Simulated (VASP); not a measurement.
# Lu3Sc (Pm-3m) in VASP: single point with PBEsol

Aim: the single point of Lu3Sc with PBEsol.

All numbers are computed with VASP 6.6.1; they aren't measurements. Logs are shortened: lines on timing, memory, paths and dates and some standing lists are left out, and cuts for length are marked.

**1. The cell of the first run**

The structure is cubic, space group Pm-3m (No. 221). Conventional cell: a = 4.710 Å, b = 4.710 Å, c = 4.710 Å, α = 90.00°, β = 90.00°, γ = 90.00°. Sc (site symmetry m-3m) has 12 Lu at 3.33 Å within 4.4 Å. Lu (site symmetry 4/mmm) has 4 Sc at 3.33 Å and 8 Lu at 3.33 Å within 4.4 Å.

**2. Single point, PBEsol**

INCAR reads:

```
  PREC = Accurate
  ENCUT = 520
  EDIFF = 1E-6
  ISMEAR = 1
  SIGMA = 0.05
  LREAL = False
  LASPH = True
  NELM = 100
  ALGO = Normal
  ISIF = 2
  LWAVE = False
  LCHARG = False
  GGA = PS
  NBANDS = 51
```

KPOINTS reads:

```
regular mesh
0
Gamma
  5 5 5
```

POSCAR reads:

```
Lu3Sc
1.0
    4.7100351526      0.0000000000      0.0000000000
    0.0000000000      4.7100351526      0.0000000000
    0.0000000000      0.0000000000      4.7100351526
Sc Lu
1 3
Direct
    0.0000000000      0.0000000000      0.0000000000
    0.0000000000      0.5000000000      0.5000000000
    0.5000000000      0.0000000000      0.5000000000
    0.5000000000      0.5000000000      0.0000000000
```

Potentials or basis: VASP PAW PBE potentials, release 64 (Sc_sv, Lu).

The run is started by

```bash
cat potpaw_PBE.64/Sc_sv/POTCAR potpaw_PBE.64/Lu/POTCAR > POTCAR
mpirun -np 1 vasp_std > vasp.out
```

OUTCAR:

```text
PREC = Accurate
   ENCUT = 520
   EDIFF = 1E-6
   ISMEAR = 1
   LREAL = False
   LASPH = True
   NELM = 100
   ISIF = 2
   GGA = PS

 ion  position               nearest neighbor table
   1  0.000  0.000  0.000-   2 3.33   3 3.33   4 3.33   2 3.33   3 3.33   2 3.33   4 3.33   2 3.33
                             3 3.33   4 3.33   3 3.33   4 3.33
   2  0.000  0.500  0.500-   1 3.33   3 3.33   4 3.33   1 3.33   4 3.33   1 3.33   3 3.33   1 3.33
                             3 3.33   4 3.33   4 3.33   3 3.33
   3  0.500  0.000  0.500-   1 3.33   2 3.33   4 3.33   1 3.33   4 3.33   2 3.33   4 3.33   4 3.33
                             1 3.33   2 3.33   1 3.33   2 3.33
   4  0.500  0.500  0.000-   1 3.33   2 3.33   3 3.33   2 3.33   3 3.33   1 3.33   3 3.33   3 3.33
                             1 3.33   2 3.33   2 3.33   1 3.33

  LATTYP: Found a simple cubic cell.
 ALAT       =     4.7100351526

  Lattice vectors:

 A1 = (   4.7100351526,   0.0000000000,   0.0000000000)
 A2 = (   0.0000000000,   4.7100351526,   0.0000000000)
 A3 = (   0.0000000000,   0.0000000000,   4.7100351526)

Analysis of symmetry for initial positions (statically):
=====================================================================
 Subroutine PRICEL returns:
 Original cell was already a primitive cell.

 Routine SETGRP: Setting up the symmetry group for a
 simple cubic supercell.

 Subroutine GETGRP returns: Found 48 space group operations
 (whereof 48 operations were pure point group operations)
 out of a pool of 48 trial point group operations.

The static configuration has the point symmetry O_h .

Analysis of symmetry for dynamics (positions and initial velocities):
=====================================================================
 Subroutine PRICEL returns:
 Original cell was already a primitive cell.

 Routine SETGRP: Setting up the symmetry group for a
 simple cubic supercell.

 Subroutine GETGRP returns: Found 48 space group operations
 (whereof 48 operations were pure point group operations)
 out of a pool of 48 trial point group operations.

The dynamic configuration has the point symmetry O_h .

 Subroutine INISYM returns: Found 48 space group operations
 (whereof 48 operations are pure point group operations),
 and found     1 'primitive' translations

----------------------------------------------------------------------------------------

                                     Primitive cell

  volume of cell :     104.4895

  direct lattice vectors                    reciprocal lattice vectors
     4.710035153  0.000000000  0.000000000     0.212312640  0.000000000  0.000000000
     0.000000000  4.710035153  0.000000000     0.000000000  0.212312640  0.000000000
     0.000000000  0.000000000  4.710035153     0.000000000  0.000000000  0.212312640

  length of vectors
     4.710035153  4.710035153  4.710035153     0.212312640  0.212312640  0.212312640

  position of ions in fractional coordinates (direct lattice)
     0.000000000  0.000000000  0.000000000
     0.000000000  0.500000000  0.500000000
     0.500000000  0.000000000  0.500000000
     0.500000000  0.500000000  0.000000000

  ion indices of the primitive-cell ions
   primitive index   ion index
                 1           1
                 2           2
                 3           3
                 4           4

----------------------------------------------------------------------------------------

 KPOINTS: regular mesh

Automatic generation of k-mesh.
 Grid dimensions read from file:
 generate k-points for:    5    5    5

 Generating k-lattice:

  Cartesian coordinates                     Fractional coordinates (reciprocal lattice)
     0.042462528  0.000000000  0.000000000     0.200000000  0.000000000  0.000000000
     0.000000000  0.042462528  0.000000000     0.000000000  0.200000000  0.000000000
     0.000000000  0.000000000  0.042462528     0.000000000  0.000000000  0.200000000

  Length of vectors
     0.042462528  0.042462528  0.042462528

  Shift w.r.t. Gamma in fractional coordinates (k-lattice)
     0.000000000  0.000000000  0.000000000

 Subroutine IBZKPT returns following result:
 ===========================================

 Found     10 irreducible k-points:

 Following reciprocal coordinates:
            Coordinates               Weight
  0.000000  0.000000  0.000000      1.000000
  0.200000  0.000000  0.000000      6.000000
  0.400000  0.000000  0.000000      6.000000
  0.200000  0.200000  0.000000     12.000000
  0.400000  0.200000  0.000000     24.000000
  0.400000  0.400000  0.000000     12.000000
  0.200000  0.200000  0.200000      8.000000
  0.400000  0.200000  0.200000     24.000000
  0.400000  0.400000  0.200000     24.000000
  0.400000  0.400000  0.400000      8.000000
   k-points           NKPTS =     10   k-points in BZ     NKDIM =     10   number of bands    NBANDS=     51
   number of dos      NEDOS =    301   number of ions     NIONS =      4
   total plane-waves  NPLWV =  46656
   dimension x,y,z NGX =    36 NGY =   36 NGZ =   36
   dimension x,y,z NGXF=    72 NGYF=   72 NGZF=   72
   ions per type =               1   3
   NGX,Y,Z   is equivalent  to a cutoff of  12.71, 12.71, 12.71 a.u.
   NGXF,Y,Z  is equivalent  to a cutoff of  25.41, 25.41, 25.41 a.u.
 SYSTEM =  unknown system
   PREC   = accura    normal or accurate (medium, high low for compatibility)
   ISTART =      0    job   : 0-new  1-cont  2-samecut
   ICHARG =      2    charge: 1-file 2-atom 10-const
   ISPIN  =      1    spin polarized calculation?
   LNONCOLLINEAR =      F non collinear calculations
   LSORBIT =      F    spin-orbit coupling
   LASPH  =      T    aspherical Exc in radial PAW
   ENCUT  =  520.0 eV  38.22 Ry    6.18 a.u.   8.76  8.76  8.76*2*pi/ulx,y,z
   NELM   =    100;   NELMIN=  2; NELMDL= -5     # of ELM steps
   EDIFF  = 0.1E-05   stopping-criterion for ELM
   LREAL  =      F    real-space projection
   EDIFFG = 0.1E-04   stopping-criterion for IOM
   NSW    =      0    number of steps for IOM
   IBRION =     -1    ionic relax: 0-MD 1-quasi-New 2-CG
   NFREE  =      0    steps in history (QN), initial steepest desc. (CG)
   ISIF   =      2    stress and relaxation
   ISYM   =      2    0-nonsym 1-usesym 2-fastsym
   POTIM  = 0.5000    time-step for ionic-motion
   TEBEG  =    0.0;   TEEND  =   0.0 temperature during run
   PSTRESS=    0.0 pullay stress
   NELECT =      86.0000    total number of electrons
   NUPDOWN=      -1.0000    fix difference up-down
   EMIN   =  10.00;   EMAX   =-10.00  energy-range for DOS
   EFERMI =   0.00;   METHOD = LEGACY
   ISMEAR =     1;   SIGMA  =   0.05  broadening in eV -4-tet -1-fermi 0-gaus
   EFERMI_NEDOS =   21; number of points for ismear=-14 and -15
   IALGO  =     38    algorithm
   IMIX   =      4    mixing-type and parameters
     AMIX     =   0.40;   BMIX     =  1.00
     AMIX_MAG =   1.60;   BMIX_MAG =  1.00
  volume/ion in A,a.u.               =      26.12       176.28
  Fermi-wavevector in a.u.,A,eV,Ry     =   1.534205  2.899228 32.025205  2.353786
  Thomas-Fermi vector in A             =   2.641166
   LORBIT       =      0    0 simple, 1 ext, 2 COOP (PROOUT), +10 PAW based schemes
   GGA     = PS    functional components
   LHFCALC =     F    Hartree Fock is set to
   AEXX    =    0.0000 exact exchange contribution
   IVDW    =     0    specifies the selected vdW correction
   LEPSILON=     F    determine dielectric tensor
   LRPA    =     F    only Hartree local field effects (RPA)
 non-spin polarized calculation
 Methfessel and Paxton  Order N= 1 SIGMA  =   0.05
  energy-cutoff  :      520.00
  volume of cell :      104.49
 maximum number of plane-waves:      2836
 NGX is ok and might be reduce to    36
   NGX = 17   NGY = 17   NGZ = 17

 number of electron      85.9999948 magnetization

 Free energy of the ion-electron system (eV)
  ---------------------------------------------------
  ext. energy  EPLUGINS =         0.00000000
  ---------------------------------------------------
  free energy    TOTEN  =       -21.22343732 eV

  energy without entropy =      -21.22191450  energy(sigma->0) =      -21.22292971

 E-fermi :   2.7709     XC(G=0): -10.9278

 val. band max:        2.7165714705   @ k =   0.4000   0.4000   0.0000
 cond. band min:       2.7757851748   @ k =   0.4000   0.2000   0.0000
 fundamental gap:      0.0592137043
 Fermi energy:         2.7708551300

 k-point     1 :       0.0000    0.0000    0.0000
  band No.  band energies     occupation
      1     -53.2127      2.00000
      2     -53.1639      2.00000
      3     -53.1639      2.00000
      4     -46.4465      2.00000
      5     -25.2043      2.00000
      6     -25.2043      2.00000
[... 43 lines left out ...]
     50       4.9807      0.00000
     51       6.4839      0.00000

 k-point     2 :       0.2000    0.0000    0.0000
  band No.  band energies     occupation
      1     -53.2086      2.00000
      2     -53.1679      2.00000
      3     -53.1638      2.00000
      4     -46.4465      2.00000
      5     -25.2005      2.00000
      6     -25.2005      2.00000
[... 43 lines left out ...]
     50       5.0040      0.00000
     51       6.1695      0.00000

 k-point     3 :       0.4000    0.0000    0.0000
  band No.  band energies     occupation
      1     -53.1990      2.00000
      2     -53.1774      2.00000
      3     -53.1638      2.00000
      4     -46.4466      2.00000
      5     -25.1941      2.00000
      6     -25.1941      2.00000
[... 43 lines left out ...]
     50       5.5494      0.00000
     51       5.5510      0.00000
[... 271 lines left out ...]
 k-point     9 :       0.4000    0.4000    0.2000
  band No.  band energies     occupation
      1     -53.1866      2.00000
      2     -53.1784      2.00000
      3     -53.1750      2.00000
      4     -46.4465      2.00000
      5     -25.2068      2.00000
      6     -25.2055      2.00000
[... 43 lines left out ...]
     50       4.8472      0.00000
     51       5.2126      0.00000

 k-point    10 :       0.4000    0.4000    0.4000
  band No.  band energies     occupation
      1     -53.1830      2.00000
      2     -53.1784      2.00000
      3     -53.1784      2.00000
      4     -46.4464      2.00000
      5     -25.2150      2.00000
      6     -25.2150      2.00000
[... 43 lines left out ...]
     50       4.7356      0.00000
     51       4.8823      0.00000

------------------------ aborting loop because EDIFF is reached ----------------------------------------

  FORCE on cell =-STRESS in cart. coord.  units (eV):
  Direction    XX          YY          ZZ          XY          YZ          ZX
  --------------------------------------------------------------------------------------
  -------------------------------------------------------------------------------------
  Total        0.0285584      0.0285584      0.0285584      0.0000000      0.0000000      0.0000000
  in kB        0.4378964      0.4378964      0.4378964      0.0000000      0.0000000      0.0000000
  external PRESSURE =       0.4378964 kB  Pullay stress =       0.0000000 kB

 VOLUME and BASIS-vectors are now :
 -----------------------------------------------------------------------------
  energy-cutoff  :      520.00
  volume of cell :      104.49
      direct lattice vectors                 reciprocal lattice vectors
     4.710035153  0.000000000  0.000000000     0.212312640  0.000000000  0.000000000
     0.000000000  4.710035153  0.000000000     0.000000000  0.212312640  0.000000000
     0.000000000  0.000000000  4.710035153     0.000000000  0.000000000  0.212312640

 POSITION                                       TOTAL-FORCE (eV/Angst)
 -----------------------------------------------------------------------------------
      0.00000      0.00000      0.00000         0.000000      0.000000      0.000000
      0.00000      2.35502      2.35502         0.000000      0.000000      0.000000
      2.35502      0.00000      2.35502         0.000000      0.000000      0.000000
      2.35502      2.35502      0.00000         0.000000      0.000000      0.000000
 -----------------------------------------------------------------------------------
    total drift:                                0.000000      0.000000      0.000000

  FREE ENERGIE OF THE ION-ELECTRON SYSTEM (eV)
  ---------------------------------------------------
  free  energy   TOTEN  =       -21.2234373178 eV

  energy  without entropy=      -21.2219144955  energy(sigma->0) =      -21.22292971
```

Run time: 29 s. Hardware: 1 thread of Intel Xeon 6975P-C (Granite Rapids), shared host; peak memory 0.23 GiB.

What came out:

| Quantity | Value |
| --- | --- |
| Free energy | -21.2234 eV |
| Pressure | 0.0 GPa |
| Band gap on the k mesh | zero (bands 43 and 44 overlap by 1.16 eV) |

Levels at points of the mesh, in eV from the Fermi level:
```csv
k point,band 41,band 42,band 43,band 44,band 45,band 46
"(0.00, 0.00, 0.00)",-2.03,-0.92,-0.92,-0.92,2.00,2.00
```

Caveat: the PAW data sets were made with another functional, which shifts forces and pressure a little; spin-orbit coupling is left out, which moves the levels of the heavy elements.
